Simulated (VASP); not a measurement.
# LiHfP (P3m1) in VASP: vibrations by perturbation theory with PBEsol

Aim: the vibrations by perturbation theory of LiHfP with PBEsol.

All numbers are computed with VASP 6.6.1; they aren't measurements. Logs are shortened: lines on timing, memory, paths and dates and some standing lists are left out, and cuts for length are marked.

## Step 1: The cell of the first run

The structure is trigonal, space group P3m1 (No. 156). Conventional cell: a = 3.642 Å, b = 3.642 Å, c = 6.349 Å, α = 90.00°, β = 90.00°, γ = 120.00°. Within 3.2 Å of Hf (site symmetry 3m) lie 3 P at 2.45 Å. Li (site symmetry 3m) has 1 P at 2.47 Å and 3 Hf at 3.36 Å within 3.4 Å. Within 3.2 Å of P (site symmetry 3m) lie 3 Hf at 2.45 Å and 1 Li at 2.47 Å.

## Step 2: Vibrations by perturbation theory, PBEsol

INCAR reads:

```
PREC     = Accurate       # precision mode
ENCUT    = 520            # plane-wave cutoff, eV
EDIFF    = 1E-8           # SCF threshold, eV
ISMEAR   = 0              # smearing method
SIGMA    = 0.02           # smearing width, eV
LREAL    = False          # projectors in reciprocal space
LASPH    = True           # aspherical terms in the spheres
NELM     = 80             # most SCF steps
ALGO     = Normal         # electronic algorithm
ISIF     = 2              # what is computed and relaxed
LWAVE    = False          # write WAVECAR
LCHARG   = True           # write CHGCAR
GGA      = PS             # functional
NBANDS   = 16             # bands
IBRION   = 8              # ionic algorithm
NSW      = 1              # ionic steps
```

KPOINTS reads:

```
regular mesh
0
Gamma
  12 12 6
```

POSCAR reads:

```
LiHfP
1.0
    3.6417059833      0.0000000000      0.0000000000
   -1.8208529917      3.1538098946      0.0000000000
    0.0000000000      0.0000000000      6.3486062422
Hf Li P
1 1 1
Direct
    0.0000000000      0.0000000000      0.0237811761
    0.3333333333      0.6666666667      0.6111442462
    0.3333333333      0.6666666667      0.2220745777
```

Potentials or basis: VASP PAW PBE potentials, release 64 (Hf_pv, Li_sv, P).

The run is started by

```
$ cat potpaw_PBE.64/Hf_pv/POTCAR potpaw_PBE.64/Li_sv/POTCAR potpaw_PBE.64/P/POTCAR > POTCAR
$ mpirun -np 1 vasp_std > vasp.out
```

OUTCAR:

```text
PREC = Accurate
   ENCUT = 520
   EDIFF = 1E-8
   ISMEAR = 0
   LREAL = False
   LASPH = True
   NELM = 80
   ISIF = 2
   GGA = PS
   IBRION = 8
   NSW = 1

 ion  position               nearest neighbor table
   1  0.000  0.000  0.024-   3 2.45   3 2.45   3 2.45
   2  0.333  0.667  0.611-   3 2.47
   3  0.333  0.667  0.222-   1 2.45   1 2.45   1 2.45   2 2.47

  LATTYP: Found a hexagonal cell.
 ALAT       =     3.6417059833
 C/A-ratio  =     1.7433055473

  Lattice vectors:

 A1 = (   3.6417059833,   0.0000000000,   0.0000000000)
 A2 = (  -1.8208529917,   3.1538098946,   0.0000000000)
 A3 = (   0.0000000000,   0.0000000000,   6.3486062422)

Analysis of symmetry for initial positions (statically):
=====================================================================
 Subroutine PRICEL returns:
 Original cell was already a primitive cell.

 Routine SETGRP: Setting up the symmetry group for a
 hexagonal supercell.

 Subroutine GETGRP returns: Found  6 space group operations
 (whereof  6 operations were pure point group operations)
 out of a pool of 24 trial point group operations.

The static configuration has the point symmetry C_3v.

Analysis of symmetry for dynamics (positions and initial velocities):
=====================================================================
 Subroutine PRICEL returns:
 Original cell was already a primitive cell.

 Routine SETGRP: Setting up the symmetry group for a
 hexagonal supercell.

 Subroutine GETGRP returns: Found  6 space group operations
 (whereof  6 operations were pure point group operations)
 out of a pool of 24 trial point group operations.

The dynamic configuration has the point symmetry C_3v.

 Subroutine INISYM returns: Found  6 space group operations
 (whereof  6 operations are pure point group operations),
 and found     1 'primitive' translations

----------------------------------------------------------------------------------------

                                     Primitive cell

  volume of cell :      72.9153

  direct lattice vectors                    reciprocal lattice vectors
     3.641705983  0.000000000  0.000000000     0.274596578  0.158538408  0.000000000
    -1.820852992  3.153809895  0.000000000     0.000000000  0.317076816  0.000000000
     0.000000000  0.000000000  6.348606242     0.000000000  0.000000000  0.157514888

  length of vectors
     3.641705983  3.641705983  6.348606242     0.317076816  0.317076816  0.157514888

  position of ions in fractional coordinates (direct lattice)
     0.000000000  0.000000000  0.023781176
     0.333333333  0.666666667  0.611144246
     0.333333333  0.666666667  0.222074578

  ion indices of the primitive-cell ions
   primitive index   ion index
                 1           1
                 2           2
                 3           3

----------------------------------------------------------------------------------------

 KPOINTS: regular mesh

Automatic generation of k-mesh.
 Grid dimensions read from file:
 generate k-points for:   12   12    6

 Generating k-lattice:

  Cartesian coordinates                     Fractional coordinates (reciprocal lattice)
     0.022883048  0.013211534  0.000000000     0.083333333 -0.000000000  0.000000000
     0.000000000  0.026423068  0.000000000     0.000000000  0.083333333  0.000000000
     0.000000000  0.000000000  0.026252481     0.000000000  0.000000000  0.166666667

  Length of vectors
     0.026423068  0.026423068  0.026252481

  Shift w.r.t. Gamma in fractional coordinates (k-lattice)
     0.000000000  0.000000000  0.000000000

 Subroutine IBZKPT returns following result:
 ===========================================

 Found    100 irreducible k-points:

 Following reciprocal coordinates:
            Coordinates               Weight
[... 50 lines left out ...]
   ISYM   =      2    0-nonsym 1-usesym 2-fastsym
   POTIM  = 0.5000    time-step for ionic-motion
   TEBEG  =    0.0;   TEEND  =   0.0 temperature during run
   PSTRESS=    0.0 pullay stress
   NELECT =      18.0000    total number of electrons
   NUPDOWN=      -1.0000    fix difference up-down
   EMIN   =  10.00;   EMAX   =-10.00  energy-range for DOS
   EFERMI =   0.00;   METHOD = LEGACY
   ISMEAR =     0;   SIGMA  =   0.02  broadening in eV -4-tet -1-fermi 0-gaus
   EFERMI_NEDOS =   21; number of points for ismear=-14 and -15
   IALGO  =     38    algorithm
   IMIX   =      4    mixing-type and parameters
     AMIX     =   0.40;   BMIX     =  1.00
     AMIX_MAG =   1.60;   BMIX_MAG =  1.00
  volume/ion in A,a.u.               =      24.31       164.02
  Fermi-wavevector in a.u.,A,eV,Ry     =   1.026974  1.940699 14.349730  1.054675
  Thomas-Fermi vector in A             =   2.160895
   LORBIT       =      0    0 simple, 1 ext, 2 COOP (PROOUT), +10 PAW based schemes
   GGA     = PS    functional components
   LHFCALC =     F    Hartree Fock is set to
   AEXX    =    0.0000 exact exchange contribution
   IVDW    =     0    specifies the selected vdW correction
   LEPSILON=     F    determine dielectric tensor
   LRPA    =     F    only Hartree local field effects (RPA)
 non-spin polarized calculation
 Gauss-broadening in eV      SIGMA  =   0.02
  energy-cutoff  :      520.00
  volume of cell :       72.92
 maximum number of plane-waves:      1986
   NGX = 13   NGY = 13   NGZ = 23

--------------------------------------- Ionic step        1  -------------------------------------------

 number of electron      18.0000002 magnetization

 Free energy of the ion-electron system (eV)
  ---------------------------------------------------
  ext. energy  EPLUGINS =         0.00000000
  ---------------------------------------------------
  free energy    TOTEN  =       -18.65227910 eV

  energy without entropy =      -18.65227910  energy(sigma->0) =      -18.65227910

 E-fermi :   2.5316     XC(G=0):  -8.7282

 val. band max:        2.4317118852   @ k =   0.2500   0.2500   0.0000
 cond. band min:       2.6482862289   @ k =  -0.1667   0.4167   0.1667
 fundamental gap:      0.2165743437
 Fermi energy:         2.5315685568

 k-point     1 :       0.0000    0.0000    0.0000
  band No.  band energies     occupation
      1     -43.3933      2.00000
      2     -28.5469      2.00000
      3     -28.3296      2.00000
      4     -28.3296      2.00000
      5      -8.3435      2.00000
      6      -1.9058      2.00000
[... 433 lines left out ...]
      3     -28.3741      2.00000
      4     -28.3401      2.00000
      5      -8.0590      2.00000
      6      -1.5886      2.00000
[... 8 lines left out ...]
     15       8.5642      0.00000
     16       9.8831      0.00000

 [... further k-points ...]

------------------------ aborting loop because EDIFF is reached ----------------------------------------

  FORCE on cell =-STRESS in cart. coord.  units (eV):
  Direction    XX          YY          ZZ          XY          YZ          ZX
  --------------------------------------------------------------------------------------
  -------------------------------------------------------------------------------------
  Total       -0.0499966     -0.0499966     -0.0123598      0.0000000      0.0000000      0.0000000
  in kB       -1.0985807     -1.0985807     -0.2715826      0.0000000      0.0000000      0.0000000
  external PRESSURE =      -0.8229147 kB  Pullay stress =       0.0000000 kB

 VOLUME and BASIS-vectors are now :
 -----------------------------------------------------------------------------
  energy-cutoff  :      520.00
  volume of cell :       72.92
      direct lattice vectors                 reciprocal lattice vectors
     3.641705983  0.000000000  0.000000000     0.274596578  0.158538408  0.000000000
    -1.820852992  3.153809895  0.000000000     0.000000000  0.317076816  0.000000000
     0.000000000  0.000000000  6.348606242     0.000000000  0.000000000  0.157514888

 POSITION                                       TOTAL-FORCE (eV/Angst)
 -----------------------------------------------------------------------------------
      0.00000      0.00000      0.15098        -0.000000     -0.000000      0.011545
     -0.00000      2.10254      3.87991         0.000000     -0.000000      0.001469
     -0.00000      2.10254      1.40986        -0.000000      0.000000     -0.013014
 -----------------------------------------------------------------------------------
    total drift:                               -0.000002      0.000001     -0.000437

  FREE ENERGIE OF THE ION-ELECTRON SYSTEM (eV)
  ---------------------------------------------------
  free  energy   TOTEN  =       -18.6522791011 eV

  energy  without entropy=      -18.6522791011  energy(sigma->0) =      -18.65227910

[... ionic steps 2 to 9 ...]

--------------------------------------- Ionic step       10  -------------------------------------------

------------------------ aborting loop because EDIFF is reached ----------------------------------------

[... ionic steps 11 to 11 ...]

--------------------------------------- Ionic step       12  -------------------------------------------

 Free energy of the ion-electron system (eV)
  ---------------------------------------------------
  ---------------------------------------------------
  free energy    TOTEN  =        -0.06336572 eV

  energy without entropy =       -0.06336572

------------------------ aborting loop because EDIFF is reached ----------------------------------------

 INTERNAL STRAIN TENSOR  FOR ION    3  DIRECTION 3   (eV/Angst):
 -----------------------------------------------------------------------------
   -13.04634  0.00000 -0.00000
     0.00000-13.04634 -0.00000
    -0.00000 -0.00000 -5.74737

 INTERNAL STRAIN TENSOR FOR ION    3 for displacements in x,y,z  (eV/Angst):
          X           Y           Z          XY          YZ          ZX
  --------------------------------------------------------------------------------
  x    -0.00000     0.00000     0.00000     8.50402     0.00000   -11.60555
  y     8.50402    -8.50402     0.00000     0.00000   -11.59716     0.00000
  z   -13.04634   -13.04634    -5.74737     0.00000     0.00000    -0.00000

 SECOND DERIVATIVES (NOT SYMMETRIZED)
 ------------------------------------
               1X          1Y          1Z          2X          2Y          2Z          3X          3Y          3Z
  1X    -9.152022    0.000000    0.000000    0.330756   -0.000000   -0.000000    8.821266   -0.000000   -0.000000
  1Y     0.000000   -9.152022    0.000000   -0.000000    0.330756   -0.000000   -0.000000    8.821266   -0.000000
  1Z     0.000000    0.000000  -10.094767    0.000000   -0.000000    1.105858    0.000000    0.000000    8.988909
  2X     0.331006   -0.000000    0.000000   -0.020074    0.000000   -0.000000   -0.310932    0.000000    0.000000
  2Y    -0.000000    0.331006    0.000000    0.000000   -0.020074    0.000000    0.000000   -0.310932    0.000000
  2Z    -0.000000    0.000000    1.122897    0.000000    0.000000   -3.077156   -0.000000    0.000000    1.954259
  3X     8.826448   -0.000000    0.000000   -0.312695    0.000000    0.000000   -8.513753    0.000000   -0.000000
  3Y    -0.000000    8.826448    0.000000    0.000000   -0.312695    0.000000    0.000000   -8.513753    0.000000
  3Z     0.000000    0.000000    8.982051    0.000000    0.000000    1.958472    0.000000   -0.000000  -10.940523

 Eigenvectors and eigenvalues of the dynamical matrix
 ----------------------------------------------------

   1 f  =   11.492205 THz    72.207654 2PiTHz  383.338701 cm-1    47.527920 meV
             X         Y         Z           dx          dy          dz
      0.000000  0.000000  0.150977    -0.000000    0.000000   -0.103984
     -0.000000  2.102540  3.879914     0.000000   -0.000000   -0.778303
     -0.000000  2.102540  1.409864     0.000000   -0.000000    0.619218
[... 43 lines left out ...]
   9 f/i=    0.010825 THz     0.068015 2PiTHz    0.361080 cm-1     0.044768 meV
             X         Y         Z           dx          dy          dz
      0.000000  0.000000  0.150977    -0.278325    0.867015    0.000000
     -0.000000  2.102540  3.879914    -0.049128    0.153040    0.000000
     -0.000000  2.102540  1.409864    -0.116383    0.362548    0.000000

--------------------------------------------------------------------------------------------------------

 ELASTIC MODULI CONTR FROM IONIC RELAXATION (kBar)
 Direction    XX          YY          ZZ          XY          YZ          ZX
 --------------------------------------------------------------------------------
 XX        -664.6214   -100.8366   -205.3313      0.0000   -391.3546      0.0000
 YY        -100.8366   -664.6214   -205.3313      0.0000    391.3546     -0.0000
 ZZ        -205.3313   -205.3313   -140.4592      0.0000     -0.0000      0.0000
 XY           0.0000      0.0000      0.0000   -281.8924     -0.0000   -854.1366
 YZ        -391.3546    391.3546     -0.0000     -0.0000  -4460.6668      0.0000
 ZX           0.0000     -0.0000      0.0000   -854.1366      0.0000 -11924.8638
 --------------------------------------------------------------------------------
```

It took 60 min on 1 thread of Intel Xeon Platinum 8559C (Emerald Rapids), shared host; peak memory 1.1 GiB.

Results:

| Property | Result |
| --- | --- |
| Highest phonon frequency at Γ | 383 cm⁻¹ |

Phonon frequencies in cm⁻¹ (negative: imaginary):
| q point | frequencies |
| --- | --- |
| (0.000, 0.000, 0.000) | 0 0 0 18 18 290 299 299 383 |

Caveat: the cutoff is under 1.25 times the usual one of these potentials, so pressure, stress and relaxed cells hold a basis-set (Pulay) error; the PAW data sets were made with another functional, which shifts forces and pressure a little; spin-orbit coupling is left out, which moves the levels of the heavy elements.
